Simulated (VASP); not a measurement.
Input:

```cif
data_AsGa
_chemical_formula_sum 'Ga1 As1'
_space_group_name_H-M_alt 'P 1'
_space_group_IT_number 1
_cell_length_a 4.00008
_cell_length_b 4.00008
_cell_length_c 4.00008
_cell_angle_alpha 60.000
_cell_angle_beta 60.000
_cell_angle_gamma 60.000
loop_
_space_group_symop_operation_xyz
  'x, y, z'
loop_
_atom_site_label
_atom_site_type_symbol
_atom_site_fract_x
_atom_site_fract_y
_atom_site_fract_z
_atom_site_occupancy
Ga1 Ga 0.00000 0.00000 0.00000 1
As1 As 0.25000 0.25000 0.25000 1
```

Calculation: PBEsol GGA, VASP's PBE PAW potentials (set 64) (plane waves; VASP). Run with 480 eV cut-off, 8×8×8 Γ-centred mesh, Gaussian smearing of 0.050 eV, potentials Ga_d As.

Each relaxation starts from this cell; other phases were not tried.

**Question.** The cell is relaxed at 15 GPa. What happens?

**Answer.** The volume per atom goes from 22.63 to 19.49 Å³ (-13.9 %), and the cell becomes a = b = c = 5.3824 Å, α = β = γ = 90.00°, space group F-43m. The gap on the mesh goes from 0.44 to 1.03 eV.

**Question.** The cell is relaxed at 20 GPa. What happens?

**Answer.** The volume per atom goes from 22.63 to 18.82 Å³ (-16.8 %), and the cell becomes a = b = c = 5.320 Å, α = β = γ = 90.00°, space group F-43m. The gap on the mesh goes from 0.44 to 0.94 eV.

Failed runs are left out, and for metals the shear rows, which the mesh's noise covers.

The compound is GaAs in the zinc blende structure.
